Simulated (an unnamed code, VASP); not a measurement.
# Si2MoP4 (MoSi2P4 bilayer, AA'): VASP beside the unnamed code

Wanted: the spread between two codes on one cell, functional and k mesh. Of the first pair: The structure shown is the start of the unnamed-code relaxation below; VASP solves that cell, so the two are compared at the walk's first step.

Calculated with the unnamed code; plane waves, with VASP 6.6.1 beside it; PBE with D3(BJ).

**1. Set-up**

The cell holds 14 atoms: 8 P, 4 Si and 2 Mo. Cell: a = 3.480 Å, b = 3.480 Å, c = 70.427 Å, α = 90.0°, β = 90.0°, γ = 120.0°. Vacuum lies along c.

**2. The unnamed code: relaxation, PBE with D3(BJ)**

The unnamed code runs on its default PAW (the set named soft_2) files.

The two programs are compared at the cell with which this relaxation starts, whose forces are those of its first step.

The input, input.yaml:

```yaml
crystal:
  lattice:
    - [3.48, 0.0, 0.0]
    - [-1.74, 3.0137684052, 0.0]
    - [0.0, 0.0, 70.4274456885]
  atoms:
    - { symbol: P, position: [0.0, 0.0, 0.3599449015] }
    - { symbol: Si, position: [0.3333333333, 0.6666666667, 0.3690952794] }
    - { symbol: P, position: [0.3333333333, 0.6666666667, 0.3990551903] }
    - { symbol: Mo, position: [0.0, 0.0, 0.4186132428] }
    - { symbol: P, position: [0.3333333333, 0.6666666667, 0.4381712953] }
    - { symbol: Si, position: [0.3333333333, 0.6666666667, 0.4681312063] }
    - { symbol: P, position: [0.0, 0.0, 0.4772815841] }
    - { symbol: P, position: [0.3333333333, 0.6666666667, 0.5227184159] }
    - { symbol: Si, position: [0.0, 0.0, 0.5318687937] }
    - { symbol: P, position: [0.0, 0.0, 0.5618287047] }
    - { symbol: Mo, position: [0.3333333333, 0.6666666667, 0.5813867572] }
    - { symbol: P, position: [0.0, 0.0, 0.6009448097] }
    - { symbol: Si, position: [0.0, 0.0, 0.6309047206] }
    - { symbol: P, position: [0.3333333333, 0.6666666667, 0.6400550985] }
  periodic: [true, true, false]
kpoints:
  mp_grid: { grid: [12, 12, 1] }
hamiltonian:
  xc: pbe
  dispersion: d3bj
scf:
  occupations: { method: fermi_dirac, width: 0.05 }
  convergence: { dr2_threshold: 1.0e-09 }
relax:
  f_tol: 0.004
  max_steps: 90
  cell: {}
output:
  write_potential: true
  write_density: true
  volumetric_format: npy
```

Launch:

```
dft run input.yaml --threads 4 --pin off --max-ram 12288MiB --backend cpu --events-out ev --progress --plain --runs-dir out
```

Numbers of over 12 decimals in the logs are rounded to 6 here.

Log:

```text
Warning: relax.cell: scf.convergence.dr2_threshold = 1e-9 eV is looser than the 1.58421035283e-10 eV advised for a relaxation that steers and ends on the stress (1e-10 eV for each atom of the cell: 14, times the square of relax.cell.stress_2d_tol = 0.05 N/m over 29.7 Å (the atoms' height at the walk's start and 5 Å past either face), 1.682e-2 GPa, over a crystal's default 0.05). What an SCF threshold leaves in a stress goes as its square root, and in the free energy as the threshold itself, and one threshold admits the most on a small cell: [figures from the program's tests cut] Set scf.convergence.dr2_threshold to 1.58421035283e-10 eV or tighter. [rest of the remark cut]
Engine: dft, x86_64-unknown-linux-gnu
Pseudopotentials: kind: paw
Pseudopotential: P, paw, valence charge 5, recommended cutoff 420 eV (normal), P.paw
Pseudopotential: Si, paw, valence charge 4, recommended cutoff 420 eV (normal), Si.paw
Pseudopotential: Mo, paw, valence charge 14, recommended cutoff 420 eV (normal), Mo.paw
Functional definition: PBE
  parameter kappa = 0.804
  parameter beta = 0.066725
  exchange = pbe_x(kappa = kappa, mu = beta*pi^2/3)
  correlation = pbe_c(beta = beta)
Crystal: 14 atoms, lattice volume = 738.637 Å³
Basis set: ecut = 420 eV, 14401 PW (Γ), exchange–correlation on 48×48×960 points (8 copies of the dense FFT grid, shifted against one another)
Bands: 56, of which v1, the nominal top of the filled ones, is band 42 counted from 1 (41 counted from 0)
Symmetry: 12 space group operations
Space group: P-3m1 (ITA 164), of the structure as read, at distance tolerance 9.0e-5 Å
k-points: 19 of 144
Non-local potential: P, projectors of the file, l = 0: 2, l = 1: 2, l = 2: 2
Non-local potential: Si, projectors of the file, l = 0: 2, l = 1: 2, l = 2: 2
Non-local potential: Mo, projectors of the file, l = 0: 3, l = 1: 2, l = 2: 2, l = 3: 1
PAW form: soft (Blöchl's): semilocal exchange-correlation on the pseudo side does not see the compensation charge
PAW one-centre angular grid: P, 110 points (default); XC on 64 Gauss nodes
PAW one-centre angular grid: Si, 110 points (default); XC on 64 Gauss nodes
PAW one-centre angular grid: Mo, 590 points (default); XC on 64 Gauss nodes
Initial density: superposition of atomic densities (neutral atoms: chi_scale 0, normalization atom), corrected by the library's trained network
Initial wavefunctions: pseudopotential atomic-orbital guess
Functional: x = pbe(κ = 0.804, μ = 0.219515), c = pbe(β = 0.066725)
SCF iter   1: F=—  HF=-18507.147546 eV  |F-HF|=—  |Δ(HF+E_count)|=         —  Δρ=5.12e-3  dr2=1.96e0  ethr=1.77e-3  ⟨swp⟩=15.1  Hψ=8565  notcnv=0  defer=19
preconditioner: auto → LDOS  [metal: Δε(μ)=0.034 eV  Ē_g=8.233 eV  σ=0.050 eV  W_gap=0.17  n_scr=42 (ndim 8)  ℏωp=11.3 eV  f_vac=0.662  D(μ)=0.75/eV (n_scr^D=8)  β→1.0]
SCF iter   2: F=—  HF=-18515.512713 eV  |F-HF|=—  |Δ(HF+E_count)|=    8.37e0  Δρ=4.08e-2  dr2=3.73e2  ethr=1.77e-3  ⟨swp⟩=9.2  Hψ=3241  notcnv=0  defer=99  recentre
SCF iter   3: F=—  HF=-18507.074657 eV  |F-HF|=—  |Δ(HF+E_count)|=    8.44e0  Δρ=3.82e-3  dr2=1.21e0  ethr=1.77e-3  ⟨swp⟩=7.5  Hψ=3557  notcnv=0  defer=69
SCF iter   4: F=—  HF=-18506.972382 eV  |F-HF|=—  |Δ(HF+E_count)|=   1.02e-1  Δρ=2.41e-3  dr2=3.65e-1  ethr=1.44e-3  ⟨swp⟩=3.0  Hψ=1558  notcnv=0  defer=63
SCF iter   5: F=—  HF=-18506.940073 eV  |F-HF|=—  |Δ(HF+E_count)|=   3.23e-2  Δρ=8.25e-4  dr2=2.62e-2  ethr=4.35e-4  ⟨swp⟩=4.4  Hψ=1917  notcnv=0  defer=83
SCF iter   6: F=—  HF=-18506.937536 eV  |F-HF|=—  |Δ(HF+E_count)|=   2.54e-3  Δρ=4.67e-4  dr2=1.95e-3  ethr=3.12e-5  ⟨swp⟩=3.3  Hψ=2079  notcnv=0  defer=81
SCF iter   7: F=—  HF=-18506.938029 eV  |F-HF|=—  |Δ(HF+E_count)|=   4.94e-4  Δρ=4.40e-4  dr2=3.51e-3  ethr=2.33e-6  ⟨swp⟩=3.2  Hψ=2353  notcnv=0  defer=81
SCF iter   8: F=—  HF=-18506.937425 eV  |F-HF|=—  |Δ(HF+E_count)|=   6.04e-4  Δρ=1.21e-4  dr2=4.40e-4  ethr=2.33e-6  ⟨swp⟩=2.7  Hψ=1685  notcnv=0  defer=81
SCF iter   9: F=—  HF=-18506.937369 eV  |F-HF|=—  |Δ(HF+E_count)|=   5.59e-5  Δρ=2.98e-5  dr2=2.86e-5  ethr=5.24e-7  ⟨swp⟩=3.1  Hψ=1860  notcnv=0  defer=83
SCF iter  10: F=—  HF=-18506.937415 eV  |F-HF|=—  |Δ(HF+E_count)|=   4.61e-5  Δρ=8.83e-6  dr2=3.93e-6  ethr=3.40e-8  ⟨swp⟩=3.3  Hψ=2235  notcnv=0  defer=83
[...]
SCF iter   7: F=—  HF=-18510.510134 eV  |F-HF|=—  |Δ(HF+E_count)|=   4.76e-8  Δρ=2.74e-6  dr2=8.04e-8  ethr=7.60e-10  ⟨swp⟩=3.0  Hψ=1773  notcnv=0
SCF iter   8: F=—  HF=-18510.510134 eV  |F-HF|=—  |Δ(HF+E_count)|=   1.34e-8  Δρ=1.10e-6  dr2=1.16e-8  ethr=9.57e-11  ⟨swp⟩=2.9  Hψ=2125  notcnv=0
SCF iter   9: F=-18510.510134 eV  HF=-18510.510134 eV  |F-HF|=6.18e-11  |Δ(HF+E_count)|=   2.54e-9  Δρ=3.34e-7  dr2=8.65e-10  ethr=1.19e-12  ⟨swp⟩=10.5  Hψ=9481  notcnv=0
SCF 10 converged in 9 iterations: F = -18510.510134 eV  dr2 = 8.65e-10
relax step  10: F+E_penalty+E_count = -18510.51013363 eV  Δ(F+E_penalty+E_count) = -5.042e-5 eV  max|allowed force component| = 1.752e-3 eV/Å  Δτ_max = 0.0064 Å  P = -0.007 N/m  Ω = 710.465 Å³  energy of the carried Pulay correction = +1.622e-3 eV  fix = [c, alpha, beta]  reactions: c -0.000 N/m  (9 SCF iters, accepted)
Initial wavefunctions: pseudopotential atomic-orbital guess (no wavefunctions were taken with the density)
iter 1 solved again at ethr=1.54e-7 eV; its pass at ethr=3.10e-3 eV (dr2=1.30e-4 eV) is discarded
SCF iter   1: F=—  HF=-18510.509224 eV  |F-HF|=—  |Δ(HF+E_count)|=         —  Δρ=2.42e-5  dr2=5.32e-7  ethr=1.54e-7  ⟨swp⟩=6.7  Hψ=14330  notcnv=0
SCF iter   2: F=—  HF=-18510.508944 eV  |F-HF|=—  |Δ(HF+E_count)|=   2.80e-4  Δρ=1.21e-5  dr2=1.34e-7  ethr=6.33e-10  ⟨swp⟩=3.6  Hψ=2805  notcnv=0
SCF iter   3: F=—  HF=-18510.508944 eV  |F-HF|=—  |Δ(HF+E_count)|=   4.69e-7  Δρ=2.80e-6  dr2=1.70e-7  ethr=1.60e-10  ⟨swp⟩=3.1  Hψ=2187  notcnv=0
SCF iter   4: F=—  HF=-18510.508944 eV  |F-HF|=—  |Δ(HF+E_count)|=   1.24e-8  Δρ=8.62e-7  dr2=1.61e-8  ethr=1.60e-10  ⟨swp⟩=2.8  Hψ=1785  notcnv=0
SCF iter   5: F=—  HF=-18510.508944 eV  |F-HF|=—  |Δ(HF+E_count)|=  8.95e-10  Δρ=4.89e-7  dr2=1.40e-9  ethr=1.91e-11  ⟨swp⟩=3.2  Hψ=2038  notcnv=0
SCF iter   6: F=-18510.508944 eV  HF=-18510.508944 eV  |F-HF|=7.68e-10  |Δ(HF+E_count)|=  5.06e-10  Δρ=2.04e-7  dr2=6.30e-10  ethr=1.19e-12  ⟨swp⟩=16.9  Hψ=9026  notcnv=0
SCF 11 converged in 6 iterations: F = -18510.508944 eV  dr2 = 6.30e-10
relax step  11: F+E_penalty+E_count = -18510.50894420 eV  Δ(F+E_penalty+E_count) = +1.189e-3 eV  max|allowed force component| = 1.816e-3 eV/Å  Δτ_max = 0.0000 Å  P = -0.033 N/m  Ω = 710.465 Å³  fix = [c, alpha, beta]  reactions: c -0.000 N/m  stress off target by 3.33e-2 N/m on what of the cell is left free  SCF on the basis re-selected at this cell (its energy is not comparable with the rows above)  (6 SCF iters)
basis re-selected at this cell: Δ(F+E_penalty+E_count) = +1.189e-3 eV, ΔP = -0.026 N/m vs the last step (what re-selecting the basis moved, of the pressure what is left beyond the Pulay correction that the steps carried, after the strain that the cell walked since its last selection, with what the two solves' SCF thresholds leave and, on support functions, any second-order correction that the steps lacked; it is no m [...]
SCF converged after 6 iterations
Free energy (F): -18510.508944 eV
Harris-Foulkes:  -18510.508944 eV  (|F-HF|=7.68e-10)
Internal energy: -18510.508934 eV  (E = F + TS)
E sigma→0 (E₀):  -18510.508939 eV
Entropy (-TS):   -0.000010 eV (-0.001 meV/atom)
Fermi energy:    -4.866282 eV
--- Per-component energies (eV) ---
  E_band       = -1463.035545
  E_kinetic    = 1621.335863
  E_local      = -617446.173275  (includes V_loc(G=0)·N_el)
  E_nonlocal   = 660.549664
  E_hartree    = 307599.552081
  E_xc         = -1086.058810
  E_vxc        = -1139.525104  (∫ρ·V_xc dr)
  E_paw        = -13008.934965  (= ΣΔE_a)
  E_vpaw       = -358.314032  (= ΣTr[D̂ρ^β])
  E_aug_tail   = 0.000151  (compensation charges beyond the density's cutoff)
  E_ewald      = 303154.624621
  E_disp       = -5.404264  (pairwise vdW)
  E_smearing   = -0.000010  (= −TS)
  E_closure    = -0.000000  (closes the sum)
  Σ components = -18510.508944   (vs F -18510.508944, Δ=0.00e0)
--- Forces (eV/Å), atoms counted from 1 ---
  atom   1  P      0.00000000    -0.00000000    -0.00151337
  atom   2  Si    -0.00000000     0.00000000    -0.00011823
  atom   3  P      0.00000000    -0.00000000    -0.00047689
  atom   4  Mo     0.00000000    -0.00000000    -0.00158429
  atom   5  P      0.00000000    -0.00000000     0.00145257
  atom   6  Si     0.00000000     0.00000000    -0.00074775
  atom   7  P      0.00000000    -0.00000000     0.00181585
  atom   8  P      0.00000000     0.00000000    -0.00181585
  atom   9  Si     0.00000000    -0.00000000     0.00074775
  atom  10  P     -0.00000000     0.00000000    -0.00145257
  atom  11  Mo    -0.00000000     0.00000000     0.00158429
  atom  12  P      0.00000000     0.00000000     0.00047689
  atom  13  Si     0.00000000    -0.00000000     0.00011823
  atom  14  P      0.00000000     0.00000000     0.00151337
  max |Σ_I F_I| component: 5.55e-17 eV/Å
--- 2D stress c σ (N/m, compression-positive) ---
       -0.033255       0.000000       0.000000
       -0.000000      -0.033255       0.000000
        0.000000       0.000000      -0.000000
  P = ½ c Tr σ = -0.0333 N/m
--- Band table (eV; the first three rows and the last of 19) ---
  k-point 0: bands = [... 38 lower, -5.9789, -5.9789, -5.7545, -5.2767, -2.6242, -2.6242, -2.6161, -2.6161, ... 10 higher]
  k-point 1: bands = [... 38 lower, -6.1706, -6.0655, -5.7211, -5.3504, -2.8709, -2.8191, -2.6641, -2.5604, ... 10 higher]
  k-point 2: bands = [... 38 lower, -6.4168, -6.1571, -5.8546, -5.6653, -3.3221, -3.1886, -3.1868, -2.9385, ... 10 higher]
  k-point 18: bands = [... 38 lower, -6.2636, -6.2636, -5.4413, -5.4140, -4.4273, -4.4273, -4.0714, -3.7990, ... 10 higher]
  the weakly bound empty levels are not read free of the cell's end (no_gap_told)
--- Relaxed structure (10 steps of the walk, 9 accepted, 1 SCFs on fresh bases) ---
  F+E_penalty+E_count = -18510.50894420 eV   max|allowed force component| = 1.816e-3 eV/Å   (the final SCF, on the basis selected at the relaxed cell)
  cell:  # Å, volume = 710.4655 Å³
    - [3.412991, 0, 0]
    - [-1.706496, 2.955737, 0]
    - [0, 0, 70.4274456885]
  atoms:
    - { symbol: P, position: [2.069252597248342e-17, -5.088522196306342e-17, 0.344669] }
    - { symbol: Si, position: [0.333333, 0.666667, 0.359511] }
    - { symbol: P, position: [0.333333, 0.666667, 0.391258] }
    - { symbol: Mo, position: [1.4501151485154432e-17, -5.088522196306342e-17, 0.411604] }
    - { symbol: P, position: [0.333333, 0.666667, 0.431957] }
    - { symbol: Si, position: [0.333333, 0.666667, 0.463665] }
    - { symbol: P, position: [8.350452605974142e-18, -5.088522196306342e-17, 0.478485] }
    - { symbol: P, position: [0.333333, 0.666667, 0.521515] }
    - { symbol: Si, position: [5.906985913349924e-18, -5.08852219630634e-17, 0.536335] }
    - { symbol: P, position: [4.597839149088147e-18, -5.0885221963063393e-17, 0.568043] }
    - { symbol: Mo, position: [0.333333, 0.666667, 0.588396] }
    - { symbol: P, position: [3.4122751964111735e-18, -5.08852219630634e-17, 0.608742] }
    - { symbol: Si, position: [2.073366488343115e-18, -5.0885221963063393e-17, 0.640489] }
    - { symbol: P, position: [0.333333, 0.666667, 0.655331] }
```

Wall time 2.6 min (4 threads of Intel Xeon Platinum 8375C at 2.90GHz (Ice Lake), shared host); peak memory 1.9 GiB.

The column dr2 measures how far the density is from self-consistency, as an energy; F and HF (Harris–Foulkes) agree once it is small.

(Part 1 of 2 ends here.)

[Lines on the potential files, build, host, timing and source positions are cut from VASP's logs without a mark.]

[Logs are printed without paths, hosts, clocks, repeated set-up lines and the standing remarks that a program may print on its own settings, such as how far it seeks lower states.]

[Hosts, paths, dates, database ids (printed as entryN), source tags and the programs' standing remarks are cut or masked in the printed files.]

[VASP runs that did not converge can be left out without a line of their own.]
